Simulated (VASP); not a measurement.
# AlNi3 with r2SCAN + rVV10: from relaxation to properties, part 3 of 13

Aim: relax AlNi3, then compute properties on the relaxed cell. The start is a computed cell from the Materials Project.

VASP 6.6.1, plane waves and PAW; the level of theory is named at each step.

Still holding for the runs below: The k-mesh is coarse for a metal.

So far, moment of the cell, from the last line of the log (μB): step 2 (magnetic order: ferromagnetic) 0.855.

## Step 4: Magnetic order: antiferromagnetic, q = (0, 0, 1/2)

This step: r2SCAN with rVV10, spin-polarised from an antiferromagnetic start; plane waves and PAW (Al, Ni) (VASP 6.6.1).

System of this step: AlNi3. The structure is cubic, space group Pm-3m (No. 221). Conventional cell: a = 3.523 Å, b = 3.523 Å, c = 3.523 Å, α = 90.00°, β = 90.00°, γ = 90.00°. Nearest to Al lie 12 Ni at 2.49 Å. Nearest to Ni lie 8 Ni at 2.49 Å and 4 Al at 2.49 Å. Nearest to Ni lie 8 Ni at 2.49 Å and 4 Al at 2.49 Å. Farther neighbours are not listed.

Next, a pattern with opposite moments, which needs a doubled cell; q is given in the reciprocal vectors of the primitive cell.

Input file INCAR:

```
SYSTEM = AlNi3
PREC = Accurate
ENCUT = 400
EDIFF = 1E-06
NELM = 100
ISMEAR = 1
SIGMA = 0.2
LREAL = .FALSE.
ALGO = Normal
METAGGA = R2SCAN
LUSE_VDW = .TRUE.
IVDW_NL = 2
BPARAM = 11.95
CPARAM = 0.0093
LASPH = .TRUE.
NBANDS = 45
ISPIN = 2
MAGMOM = 0 0 1 -1 1 -1 1 -1
LMAXMIX = 4
LORBIT = 11
LWAVE = .FALSE.
LCHARG = .FALSE.
KPAR = 8
ISIF = 2
```

Input file POSCAR:

```
AlNi3
1.0
    3.5230547267      0.0000000000      0.0000000000
    0.0000000000      3.5230547267      0.0000000000
    0.0000000000      0.0000000000      7.0461094534
Al Ni
2 6
Direct
    0.0000000000      0.0000000000      0.0000000000
    0.0000000000      0.0000000000      0.5000000000
    0.0000000000      0.5000000000      0.2500000000
    0.0000000000      0.5000000000      0.7500000000
    0.5000000000      0.0000000000      0.2500000000
    0.5000000000      0.0000000000      0.7500000000
    0.5000000000      0.5000000000      0.0000000000
    0.5000000000      0.5000000000      0.5000000000
```

Input file KPOINTS:

```
Automatic mesh
0
Gamma
6 6 3
0 0 0
```

The projector-augmented-wave data sets are Al and Ni (PBE family, release 64).

Command:

```bash
mpirun -np 8 vasp_std
```

The log of the run:

```text
[banner, memory and clock lines left out]
running    8 mpi-ranks, on    1 nodes
 distrk:  each k-point on    1 cores,    8 groups
 distr:  one band on    1 cores,    1 groups

 POSCAR found type information on POSCAR AlNi
 POSCAR found :  2 types and       8 ions
 [... a notice as in an earlier step ...]

 [... a notice as in an earlier step ...]

 [... a notice as in an earlier step ...]

 LDA part: xc-table for (None), standard interpolation
 POSCAR, INCAR and KPOINTS ok, starting setup
 FFT: planning ... GRIDC
 FFT: planning ... GRID_SOFT
 FFT: planning ... GRID
 WAVECAR not read
 entering main loop
       N       E                     dE             d eps       ncg     rms          rms(c)
Total rVV10 correction in eV:      1.7014280    77.6638138
Total rVV10 correction in eV:      1.7014280    77.6638138
Total rVV10 correction in eV:      1.7014280    77.6638138
Total rVV10 correction in eV:      1.7014280    77.6638138
Total rVV10 correction in eV:      1.7014280    77.6638138
Total rVV10 correction in eV:      1.7014280    77.6638138
Total rVV10 correction in eV:      1.7014280    77.6638138
Total rVV10 correction in eV:      1.7014280    77.6638138
DAV:   1     0.384320860695E+03    0.38432E+03   -0.24344E+04  3600   0.166E+03
DAV:   2    -0.658382796496E+02   -0.45016E+03   -0.42719E+03  3605   0.356E+02
DAV:   3    -0.102140632120E+03   -0.36302E+02   -0.33598E+02  3790   0.132E+02
DAV:   4    -0.102923693580E+03   -0.78306E+00   -0.77997E+00  4032   0.209E+01
DAV:   5    -0.102948769133E+03   -0.25076E-01   -0.25072E-01  4907   0.281E+00    0.299E+01
Total rVV10 correction in eV:      1.5495513    77.6638253
Total rVV10 correction in eV:      1.5495513    77.6638253
Total rVV10 correction in eV:      1.5495513    77.6638253
Total rVV10 correction in eV:      1.5495513    77.6638253
Total rVV10 correction in eV:      1.5495513    77.6638253
Total rVV10 correction in eV:      1.5495513    77.6638253
Total rVV10 correction in eV:      1.5495513    77.6638253
Total rVV10 correction in eV:      1.5495513    77.6638253
DAV:   6    -0.972482211236E+02    0.57005E+01   -0.12229E+02  3889   0.142E+02    0.324E+01
Total rVV10 correction in eV:      1.6163006    77.6638268
Total rVV10 correction in eV:      1.6163006    77.6638268
Total rVV10 correction in eV:      1.6163006    77.6638268
Total rVV10 correction in eV:      1.6163006    77.6638268
Total rVV10 correction in eV:      1.6163006    77.6638268
Total rVV10 correction in eV:      1.6163006    77.6638268
Total rVV10 correction in eV:      1.6163006    77.6638268
Total rVV10 correction in eV:      1.6163006    77.6638268
DAV:   7    -0.865016728929E+02    0.10747E+02   -0.31095E+01  4135   0.734E+01    0.458E+00
Total rVV10 correction in eV:      1.6125583    77.6638263
Total rVV10 correction in eV:      1.6125583    77.6638263
Total rVV10 correction in eV:      1.6125583    77.6638263
Total rVV10 correction in eV:      1.6125583    77.6638263
Total rVV10 correction in eV:      1.6125583    77.6638263
Total rVV10 correction in eV:      1.6125583    77.6638263
Total rVV10 correction in eV:      1.6125583    77.6638263
Total rVV10 correction in eV:      1.6125583    77.6638263
DAV:   8    -0.869654381543E+02   -0.46377E+00   -0.17588E+00  4730   0.202E+01    0.528E+00
Total rVV10 correction in eV:      1.6101971    77.6638262
Total rVV10 correction in eV:      1.6101971    77.6638262
Total rVV10 correction in eV:      1.6101971    77.6638262
Total rVV10 correction in eV:      1.6101971    77.6638262
Total rVV10 correction in eV:      1.6101971    77.6638262
Total rVV10 correction in eV:      1.6101971    77.6638262
Total rVV10 correction in eV:      1.6101971    77.6638262
Total rVV10 correction in eV:      1.6101971    77.6638262
DAV:   9    -0.869058045470E+02    0.59634E-01   -0.70481E-01  4078   0.243E+01    0.383E+00
Total rVV10 correction in eV:      1.6047680    77.6638262
Total rVV10 correction in eV:      1.6047680    77.6638262
Total rVV10 correction in eV:      1.6047680    77.6638262
Total rVV10 correction in eV:      1.6047680    77.6638262
Total rVV10 correction in eV:      1.6047680    77.6638262
Total rVV10 correction in eV:      1.6047680    77.6638262
Total rVV10 correction in eV:      1.6047680    77.6638262
Total rVV10 correction in eV:      1.6047680    77.6638262
DAV:  10    -0.868544177132E+02    0.51387E-01   -0.14096E-01  4322   0.100E+01    0.156E+00
Total rVV10 correction in eV:      1.5990417    77.6638262
Total rVV10 correction in eV:      1.5990417    77.6638262
Total rVV10 correction in eV:      1.5990417    77.6638262
Total rVV10 correction in eV:      1.5990417    77.6638262
Total rVV10 correction in eV:      1.5990417    77.6638262
Total rVV10 correction in eV:      1.5990417    77.6638262
Total rVV10 correction in eV:      1.5990417    77.6638262
Total rVV10 correction in eV:      1.5990417    77.6638262
DAV:  11    -0.868551521235E+02   -0.73441E-03   -0.75732E-02  4370   0.322E+00    0.498E-01
Total rVV10 correction in eV:      1.5980044    77.6638262
Total rVV10 correction in eV:      1.5980044    77.6638262
Total rVV10 correction in eV:      1.5980044    77.6638262
Total rVV10 correction in eV:      1.5980044    77.6638262
Total rVV10 correction in eV:      1.5980044    77.6638262
Total rVV10 correction in eV:      1.5980044    77.6638262
Total rVV10 correction in eV:      1.5980044    77.6638262
Total rVV10 correction in eV:      1.5980044    77.6638262
DAV:  12    -0.868583419563E+02   -0.31898E-02   -0.17474E-02  3943   0.108E+00    0.274E-01
Total rVV10 correction in eV:      1.5982592    77.6638262
Total rVV10 correction in eV:      1.5982592    77.6638262
Total rVV10 correction in eV:      1.5982592    77.6638262
Total rVV10 correction in eV:      1.5982592    77.6638262
Total rVV10 correction in eV:      1.5982592    77.6638262
Total rVV10 correction in eV:      1.5982592    77.6638262
Total rVV10 correction in eV:      1.5982592    77.6638262
Total rVV10 correction in eV:      1.5982592    77.6638262
DAV:  13    -0.868586460410E+02   -0.30408E-03   -0.18232E-03  4103   0.392E-01    0.129E-01
Total rVV10 correction in eV:      1.5984271    77.6638262
Total rVV10 correction in eV:      1.5984271    77.6638262
Total rVV10 correction in eV:      1.5984271    77.6638262
Total rVV10 correction in eV:      1.5984271    77.6638262
Total rVV10 correction in eV:      1.5984271    77.6638262
Total rVV10 correction in eV:      1.5984271    77.6638262
Total rVV10 correction in eV:      1.5984271    77.6638262
Total rVV10 correction in eV:      1.5984271    77.6638262
DAV:  14    -0.868587564613E+02   -0.11042E-03   -0.51096E-04  5646   0.267E-01    0.662E-02
Total rVV10 correction in eV:      1.5984839    77.6638262
Total rVV10 correction in eV:      1.5984839    77.6638262
Total rVV10 correction in eV:      1.5984839    77.6638262
Total rVV10 correction in eV:      1.5984839    77.6638262
Total rVV10 correction in eV:      1.5984839    77.6638262
Total rVV10 correction in eV:      1.5984839    77.6638262
Total rVV10 correction in eV:      1.5984839    77.6638262
Total rVV10 correction in eV:      1.5984839    77.6638262
DAV:  15    -0.868588197081E+02   -0.63247E-04   -0.17253E-04  4203   0.125E-01    0.544E-02
Total rVV10 correction in eV:      1.5984888    77.6638262
Total rVV10 correction in eV:      1.5984888    77.6638262
Total rVV10 correction in eV:      1.5984888    77.6638262
Total rVV10 correction in eV:      1.5984888    77.6638262
Total rVV10 correction in eV:      1.5984888    77.6638262
Total rVV10 correction in eV:      1.5984888    77.6638262
Total rVV10 correction in eV:      1.5984888    77.6638262
Total rVV10 correction in eV:      1.5984888    77.6638262
DAV:  16    -0.868588478531E+02   -0.28145E-04   -0.47887E-05  6666   0.962E-02    0.425E-02
Total rVV10 correction in eV:      1.5984773    77.6638262
Total rVV10 correction in eV:      1.5984773    77.6638262
Total rVV10 correction in eV:      1.5984773    77.6638262
Total rVV10 correction in eV:      1.5984773    77.6638262
Total rVV10 correction in eV:      1.5984773    77.6638262
Total rVV10 correction in eV:      1.5984773    77.6638262
Total rVV10 correction in eV:      1.5984773    77.6638262
Total rVV10 correction in eV:      1.5984773    77.6638262
DAV:  17    -0.868588934836E+02   -0.45631E-04   -0.33039E-04  5398   0.328E-01    0.297E-02
Total rVV10 correction in eV:      1.5984901    77.6638262
Total rVV10 correction in eV:      1.5984901    77.6638262
Total rVV10 correction in eV:      1.5984901    77.6638262
Total rVV10 correction in eV:      1.5984901    77.6638262
Total rVV10 correction in eV:      1.5984901    77.6638262
Total rVV10 correction in eV:      1.5984901    77.6638262
Total rVV10 correction in eV:      1.5984901    77.6638262
Total rVV10 correction in eV:      1.5984901    77.6638262
DAV:  18    -0.868589282910E+02   -0.34807E-04   -0.16123E-04  6324   0.168E-01    0.239E-02
Total rVV10 correction in eV:      1.5985029    77.6638262
Total rVV10 correction in eV:      1.5985029    77.6638262
Total rVV10 correction in eV:      1.5985029    77.6638262
Total rVV10 correction in eV:      1.5985029    77.6638262
Total rVV10 correction in eV:      1.5985029    77.6638262
Total rVV10 correction in eV:      1.5985029    77.6638262
Total rVV10 correction in eV:      1.5985029    77.6638262
Total rVV10 correction in eV:      1.5985029    77.6638262
DAV:  19    -0.868589463957E+02   -0.18105E-04   -0.98573E-05  5226   0.176E-01    0.171E-02
Total rVV10 correction in eV:      1.5985050    77.6638262
Total rVV10 correction in eV:      1.5985050    77.6638262
Total rVV10 correction in eV:      1.5985050    77.6638262
Total rVV10 correction in eV:      1.5985050    77.6638262
Total rVV10 correction in eV:      1.5985050    77.6638262
Total rVV10 correction in eV:      1.5985050    77.6638262
Total rVV10 correction in eV:      1.5985050    77.6638262
Total rVV10 correction in eV:      1.5985050    77.6638262
DAV:  20    -0.868589585400E+02   -0.12144E-04   -0.62631E-05  6148   0.977E-02    0.105E-02
Total rVV10 correction in eV:      1.5985020    77.6638262
Total rVV10 correction in eV:      1.5985020    77.6638262
Total rVV10 correction in eV:      1.5985020    77.6638262
Total rVV10 correction in eV:      1.5985020    77.6638262
Total rVV10 correction in eV:      1.5985020    77.6638262
Total rVV10 correction in eV:      1.5985020    77.6638262
Total rVV10 correction in eV:      1.5985020    77.6638262
Total rVV10 correction in eV:      1.5985020    77.6638262
DAV:  21    -0.868589626266E+02   -0.40866E-05   -0.40383E-05  4062   0.111E-01    0.538E-03
Total rVV10 correction in eV:      1.5985015    77.6638262
Total rVV10 correction in eV:      1.5985015    77.6638262
Total rVV10 correction in eV:      1.5985015    77.6638262
Total rVV10 correction in eV:      1.5985015    77.6638262
Total rVV10 correction in eV:      1.5985015    77.6638262
Total rVV10 correction in eV:      1.5985015    77.6638262
Total rVV10 correction in eV:      1.5985015    77.6638262
Total rVV10 correction in eV:      1.5985015    77.6638262
DAV:  22    -0.868589661036E+02   -0.34770E-05   -0.12532E-05  4816   0.315E-02    0.369E-03
Total rVV10 correction in eV:      1.5985023    77.6638262
Total rVV10 correction in eV:      1.5985023    77.6638262
Total rVV10 correction in eV:      1.5985023    77.6638262
Total rVV10 correction in eV:      1.5985023    77.6638262
Total rVV10 correction in eV:      1.5985023    77.6638262
Total rVV10 correction in eV:      1.5985023    77.6638262
Total rVV10 correction in eV:      1.5985023    77.6638262
Total rVV10 correction in eV:      1.5985023    77.6638262
DAV:  23    -0.868589666883E+02   -0.58471E-06   -0.84429E-07  1938   0.873E-03
Total rVV10 correction in eV:      1.5985069    77.6638262
Total rVV10 correction in eV:      1.5985069    77.6638262
Total rVV10 correction in eV:      1.5985069    77.6638262
Total rVV10 correction in eV:      1.5985069    77.6638262
Total rVV10 correction in eV:      1.5985069    77.6638262
Total rVV10 correction in eV:      1.5985069    77.6638262
Total rVV10 correction in eV:      1.5985069    77.6638262
Total rVV10 correction in eV:      1.5985069    77.6638262
Total rVV10 correction in eV:      1.5985024    77.6638262
Total rVV10 correction in eV:      1.5985024    77.6638262
Total rVV10 correction in eV:      1.5985024    77.6638262
Total rVV10 correction in eV:      1.5985024    77.6638262
Total rVV10 correction in eV:      1.5985024    77.6638262
Total rVV10 correction in eV:      1.5985024    77.6638262
Total rVV10 correction in eV:      1.5985024    77.6638262
Total rVV10 correction in eV:      1.5985024    77.6638262
   1 F= -.86858967E+02 E0= -.86847182E+02  d E =-.353554E-01  mag=     0.0000
```

The job ended after 3.2 min (8 MPI ranks of Intel Xeon Platinum 8259CL at 2.50GHz (Skylake/Cascade Lake), shared host; peak memory 3 GiB).

Parts of OUTCAR (step 4):

```text
  LATTYP: Found a simple tetragonal cell.
 ALAT       =     3.5230547267
 C/A-ratio  =     2.0000000000

 Subroutine GETGRP returns: Found 16 space group operations
 (whereof 16 operations were pure point group operations)

The static configuration has the point symmetry D_4h.

 Found     20 irreducible k-points:

   k-points           NKPTS =     20   k-points in BZ     NKDIM =     20   number of bands    NBANDS=     45

   dimension x,y,z NGX =    24 NGY =   24 NGZ =   48
   dimension x,y,z NGXF=    48 NGYF=   48 NGZF=   96

   ENCUT  =  400.0 eV  29.40 Ry    5.42 a.u.   5.75  5.75 11.49*2*pi/ulx,y,z

   NELECT =      66.0000    total number of electrons

 E-fermi :   9.6688

 spin component 1
 k-point     1 :       0.0000    0.0000    0.0000
  band No.  band energies     occupation
    ...
     25       8.7025      1.00000
     26       9.1054      1.00025
     27       9.1054      1.00025
     28       9.1891      1.00180
     29       9.5765      0.84821
     30       9.8892     -0.03274
     31       9.8926     -0.03348
     32       9.8926     -0.03348
     33       9.8973     -0.03429
     34      10.5979     -0.00000
    ...

 k-point     2 :       0.1667    0.0000    0.0000
  band No.  band energies     occupation
    ...
     29       9.2756      1.00890
     30       9.2756      1.00891
     31       9.4469      1.03309
     32       9.5132      0.98416
     33       9.6429      0.60874
     34       9.8931     -0.03357
     35      11.6820     -0.00000
     36      11.6820     -0.00000
     37      13.3329     -0.00000
     38      13.6252     -0.00000
    ...

 k-point     3 :       0.3333    0.0000    0.0000
  band No.  band energies     occupation
    ...
     29       8.7762      1.00000
     30       8.9762      1.00001
     31       9.1643      1.00105
     32       9.1654      1.00107
     33       9.2118      1.00286
     34       9.8935     -0.03365
     35      11.4226     -0.00000
     36      11.4406     -0.00000
     37      13.4665     -0.00000
     38      13.4665     -0.00000
    ...

 k-point     4 :       0.5000    0.0000    0.0000
  band No.  band energies     occupation
    ...
     29       8.7025      1.00000
     30       8.7478      1.00000
     31       8.9212      1.00000
     32       9.1356      1.00053
     33       9.1891      1.00180
     34       9.8938     -0.03372
     35      10.7667     -0.00000
     36      10.7667     -0.00000
     37      15.6511      0.00000
     38      15.6511      0.00000
    ...

  Total       -0.9907241     -0.9907241     -0.9905761      0.0000000      0.0000000      0.0000000
  in kB      -18.1499385    -18.1499385    -18.1472273      0.0000000      0.0000000      0.0000000
  external PRESSURE =     -18.1490348 kB  Pullay stress =       0.0000000 kB

  energy-cutoff  :      400.00
  volume of cell :       87.46
      direct lattice vectors                 reciprocal lattice vectors
     3.523054727  0.000000000  0.000000000     0.283844583  0.000000000  0.000000000
     0.000000000  3.523054727  0.000000000     0.000000000  0.283844583  0.000000000
     0.000000000  0.000000000  7.046109453     0.000000000  0.000000000  0.141922292

 POSITION                                       TOTAL-FORCE (eV/Angst)
 -----------------------------------------------------------------------------------
      0.00000      0.00000      0.00000         0.000000      0.000000      0.000005
      0.00000      0.00000      3.52305         0.000000      0.000000      0.000005
      0.00000      1.76153      1.76153         0.000000      0.000000      0.000004
      0.00000      1.76153      5.28458         0.000000      0.000000      0.000004
      1.76153      0.00000      1.76153         0.000000      0.000000      0.000004
      1.76153      0.00000      5.28458         0.000000      0.000000      0.000004
      1.76153      1.76153      0.00000        -0.000000     -0.000000     -0.000012
      1.76153      1.76153      3.52305         0.000000     -0.000000     -0.000012
 -----------------------------------------------------------------------------------
    total drift:                                0.000000      0.000000     -0.000019

  FREE ENERGIE OF THE ION-ELECTRON SYSTEM (eV)
  ---------------------------------------------------
  free  energy   TOTEN  =       -86.8589666883 eV

  energy  without entropy=      -86.8236112829  energy(sigma->0) =      -86.84718155

 total charge
# of ion       s       p       d       tot
------------------------------------------
    1        0.412   0.418   0.000   0.830
    2        0.412   0.418   0.000   0.830
    3        0.522   0.569   8.395   9.486
    4        0.522   0.569   8.395   9.486
    5        0.522   0.569   8.395   9.486
    6        0.522   0.569   8.395   9.486
    7        0.522   0.569   8.395   9.486
    8        0.522   0.569   8.395   9.486
--------------------------------------------------
tot          3.954   4.249  50.372  58.575

 magnetization (x)
# of ion       s       p       d       tot
------------------------------------------
    1       -0.000  -0.000   0.000  -0.000
    2        0.000   0.000   0.000   0.000
    3       -0.000  -0.000   0.002   0.002
    4        0.000   0.000  -0.002  -0.002
    5       -0.000  -0.000   0.002   0.002
    6        0.000   0.000  -0.002  -0.002
    7       -0.000  -0.000   0.000   0.000
    8        0.000   0.000  -0.000  -0.000
--------------------------------------------------
tot          0.000   0.000   0.000   0.000

[... 6 further parts left out ...]
```

Numbers from this step:

| Quantity | Value |
| --- | --- |
| SCF cycles | 23 |
| electrons | 66 |
| bands | 45 |
| irreducible k-points | 20 |
| symmetry operations | 8 |
| free energy (TOTEN) | -86.8590 eV |
| energy at zero smearing | -86.8472 eV |
| Fermi energy | 9.669 eV |
| pressure | -1.815 GPa |

Spin moment in the PAW sphere by atom:

```csv
atom,spin moment in the PAW sphere (μB)
Al1,0.0000
Al2,0.0000
Ni3,0.0020
Ni4,-0.0020
Ni5,0.0020
Ni6,-0.0020
Ni7,0.0000
Ni8,0.0000
```

The energy lies +20.7 meV an atom from the first pattern. The moments fall under 0.1 μB, and the mesh shows no gap.

(Part 3 of 13 ends here.)

[Lines on the potential files, build, host, timing and source positions are cut from VASP's logs without a mark.]

[Logs are printed without paths, hosts, clocks, repeated set-up lines and the standing remarks that a program may print on its own settings, such as how far it seeks lower states.]

[Hosts, paths, dates, database ids (printed as entryN), source tags and the programs' standing remarks are cut or masked in the printed files.]

[A measured line is paired with the nearest computed mode of its activity, which favours agreement.]

[In band tables of VASP the shares of atoms and orbitals are scaled to a sum of 1 inside the atoms' spheres.]
